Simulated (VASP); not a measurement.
These are LDA (Ceperley-Alder, Perdew-Zunger), VASP's LDA PAW potentials (set 64) (plane waves; VASP) values and carry that method's errors.

Input for VASP

### KPOINTS
```
K-points
0
gamma
  4 4 4
0 0 0
```

POSCAR:
```
CsSnI3
1.0
  6.0253543993   0.0000000000   0.0000000000
  0.0000000000   6.0253543993   0.0000000000
  0.0000000000   0.0000000000   6.0253543993
Cs Sn I
1 1 3
Direct
  0.0000000000   0.0000000000   0.0000000000
  0.5000000000   0.5000000000   0.5000000000
  0.5000000000   0.0000000000   0.5000000000
  0.0000000000   0.5000000000   0.5000000000
  0.5000000000   0.5000000000   0.0000000000
```

INCAR:
```
! general
SYSTEM  = CsSnI3
PREC    = Accurate
ENCUT   = 520
LREAL   = .FALSE.
LASPH   = .TRUE.

! electronic loop
EDIFF   = 1E-7
NELM    = 100
ALGO    = Normal
LMAXMIX = 4

! smearing
ISMEAR  = -5

! ions
ISIF    = 2

! output
LWAVE   = .FALSE.
LCHARG  = .TRUE.
LORBIT  = 11
NEDOS   = 601

! other
LEFG    = .TRUE.
```

POTCAR, in this order: Cs_sv Sn_d I (LDA.64 set). Program: vasp_std.

The resulting files:

**OUTCAR**
```
 ion  position               nearest neighbor table
   1  0.000  0.000  0.000-
   2  0.500  0.500  0.500-   3 3.01   4 3.01   5 3.01   5 3.01   3 3.01   4 3.01
   3  0.500  0.000  0.500-   2 3.01   2 3.01
   4  0.000  0.500  0.500-   2 3.01   2 3.01
   5  0.500  0.500  0.000-   2 3.01   2 3.01
  LATTYP: Found a simple cubic cell.
 ALAT       =     6.0253543993
 Subroutine PRICEL returns:
 Original cell was already a primitive cell.
 Subroutine GETGRP returns: Found 48 space group operations
The static configuration has the point symmetry O_h .
The dynamic configuration has the point symmetry O_h .
 Subroutine INISYM returns: Found 48 space group operations
 Subroutine IBZKPT returns following result:
 Found     10 irreducible k-points:

 Following reciprocal coordinates:
            Coordinates               Weight
  0.000000  0.000000  0.000000      1.000000
  0.250000  0.000000  0.000000      6.000000
  0.500000  0.000000  0.000000      3.000000
  0.250000  0.250000  0.000000     12.000000
  0.500000  0.250000  0.000000     12.000000
  0.500000  0.500000  0.000000      3.000000
  0.250000  0.250000  0.250000      8.000000
  0.500000  0.250000  0.250000     12.000000
  0.500000  0.500000  0.250000      6.000000
  0.500000  0.500000  0.500000      1.000000
   k-points           NKPTS =     10   k-points in BZ     NKDIM =     10   number of bands    NBANDS=     26
   number of dos      NEDOS =    601   number of ions     NIONS =      5
   total plane-waves  NPLWV = 110592
   dimension x,y,z NGX =    48 NGY =   48 NGZ =   48
   dimension x,y,z NGXF=    96 NGYF=   96 NGZF=   96
   ions per type =               1   1   3
   PREC   = accura    normal or accurate (medium, high low for compatibility)
   ISTART =      0    job   : 0-new  1-cont  2-samecut
   ICHARG =      2    charge: 1-file 2-atom 10-const
   ISPIN  =      1    spin polarized calculation?
   LNONCOLLINEAR =      F non collinear calculations
...
```

OSZICAR:
```
       N       E                     dE             d eps       ncg     rms          rms(c)
DAV:   1     0.363573082835E+03    0.36357E+03   -0.18358E+04   520   0.156E+03
DAV:   2     0.316723228890E+02   -0.33190E+03   -0.32456E+03   600   0.317E+02
DAV:   3    -0.140900168360E+02   -0.45762E+02   -0.45463E+02   622   0.127E+02
DAV:   4    -0.161478117319E+02   -0.20578E+01   -0.20552E+01   640   0.312E+01
DAV:   5    -0.162095555060E+02   -0.61744E-01   -0.61609E-01   816   0.518E+00    0.509E+00
DAV:   6    -0.160317303268E+02    0.17783E+00   -0.35025E-01   686   0.329E+00    0.346E+00
DAV:   7    -0.160064050551E+02    0.25325E-01   -0.22391E-01   704   0.217E+00    0.754E-01
DAV:   8    -0.160036301280E+02    0.27749E-02   -0.31332E-02   630   0.121E+00    0.298E-01
DAV:   9    -0.160036584067E+02   -0.28279E-04   -0.14721E-03   690   0.230E-01    0.685E-02
DAV:  10    -0.160036604728E+02   -0.20661E-05   -0.11169E-04   760   0.618E-02    0.390E-02
DAV:  11    -0.160036567422E+02    0.37306E-05   -0.33274E-05   680   0.365E-02    0.231E-02
DAV:  12    -0.160036564362E+02    0.30599E-06   -0.46422E-06   634   0.120E-02    0.134E-02
DAV:  13    -0.160036562871E+02    0.14903E-06   -0.59408E-07   668   0.472E-03    0.216E-03
DAV:  14    -0.160036562512E+02    0.35962E-07   -0.35396E-07   542   0.496E-03
   1 F= -.16003656E+02 E0= -.16003656E+02  d E =0.000000E+00
```

### OUTCAR
```
------------------------ aborting loop because EDIFF is reached ----------------------------------------
  FORCE on cell =-STRESS in cart. coord.  units (eV):
  Direction    XX          YY          ZZ          XY          YZ          ZX
  --------------------------------------------------------------------------------------
  Total        0.3798663      0.3798663      0.3798663      0.0000000      0.0000000     -0.0000000
  in kB        2.7822337      2.7822337      2.7822337      0.0000000      0.0000000     -0.0000000
  external PRESSURE =       2.7822337 kB  Pullay stress =       0.0000000 kB
  volume of cell :      218.75
      direct lattice vectors                 reciprocal lattice vectors
     6.025354399  0.000000000  0.000000000     0.165965341  0.000000000  0.000000000
     0.000000000  6.025354399  0.000000000     0.000000000  0.165965341  0.000000000
     0.000000000  0.000000000  6.025354399     0.000000000  0.000000000  0.165965341
 POSITION                                       TOTAL-FORCE (eV/Angst)
 -----------------------------------------------------------------------------------
      0.00000      0.00000      0.00000         0.000000      0.000000      0.000000
      3.01268      3.01268      3.01268         0.000000      0.000000      0.000000
      3.01268      0.00000      3.01268         0.000000      0.000000      0.000000
      0.00000      3.01268      3.01268         0.000000      0.000000      0.000000
      3.01268      3.01268      0.00000         0.000000      0.000000      0.000000
 -----------------------------------------------------------------------------------
    total drift:                                0.000000     -0.000000     -0.000000
  FREE ENERGIE OF THE ION-ELECTRON SYSTEM (eV)
  ---------------------------------------------------
  free  energy   TOTEN  =       -16.0036562512 eV

  energy  without entropy=      -16.0036562512  energy(sigma->0) =      -16.00365625

 total charge

# of ion       s       p       d       tot
------------------------------------------
    1        1.825   4.682   0.018   6.525
    2        1.414   0.713  10.010  12.136
    3        1.515   2.788   0.015   4.319
    4        1.515   2.788   0.015   4.319
    5        1.515   2.788   0.015   4.319
--------------------------------------------------
tot          7.785  13.760  10.073  31.619
```
(Selected blocks of OUTCAR.)

OUTCAR:
```
 val. band max:        3.6649630612   @ k =   0.5000   0.5000   0.5000

 cond. band min:       3.6649630628   @ k =   0.5000   0.5000   0.5000


 Fermi energy:         3.6647260513

 k-point     1 :       0.0000    0.0000    0.0000
  band No.  band energies     occupation
      1     -18.7888      2.00000
      2     -18.5493      2.00000
      3     -18.5493      2.00000
      4     -18.5104      2.00000
      5     -18.5104      2.00000
      6     -18.5104      2.00000
      7     -10.2845      2.00000
      8      -9.3498      2.00000
      9      -9.3498      2.00000
     10      -5.6058      2.00000
     11      -5.6058      2.00000
     12      -5.6058      2.00000
     13      -2.7960      2.00000
     14      -1.7414      2.00000
     15      -1.7414      2.00000
     16      -1.7414      2.00000
     17       0.9175      2.00000
     18       0.9175      2.00000
     19       0.9175      2.00000
     20       1.1342      2.00000
     21       1.1342      2.00000
     22       1.1342      2.00000
     23       5.2955      0.00000
     24       6.1108      0.00000
     25       6.1108      0.00000
     26       6.5134      0.00000

 k-point     2 :       0.2500    0.0000    0.0000
  band No.  band energies     occupation
      1     -18.7884      2.00000
      2     -18.5493      2.00000
      3     -18.5480      2.00000
      4     -18.5105      2.00000
      5     -18.5105      2.00000
      6     -18.5104      2.00000
      7     -10.1901      2.00000
      8      -9.4764      2.00000
      9      -9.3474      2.00000
     10      -5.5991      2.00000
     11      -5.5991      2.00000
     12      -5.5877      2.00000
     13      -3.5322      2.00000
     14      -1.6840      2.00000
     15      -1.6840      2.00000
     16      -0.5344      2.00000
     17       0.7856      2.00000
     18       0.7856      2.00000
     19       0.7987      2.00000
     20       1.0319      2.00000
     21       1.0319      2.00000
     22       1.1396      2.00000
...
```

For a metal the tetrahedron method with Blöchl corrections gives inexact stress and forces. Unless said otherwise, spin-orbit coupling is left out, though it shifts the bands of the heavy elements here.

The compound is CsSnI3 in the cubic perovskite structure, the ideal cubic form; the compound distorts at low or room temperature. It was relaxed first, which changed the volume by -9 %.
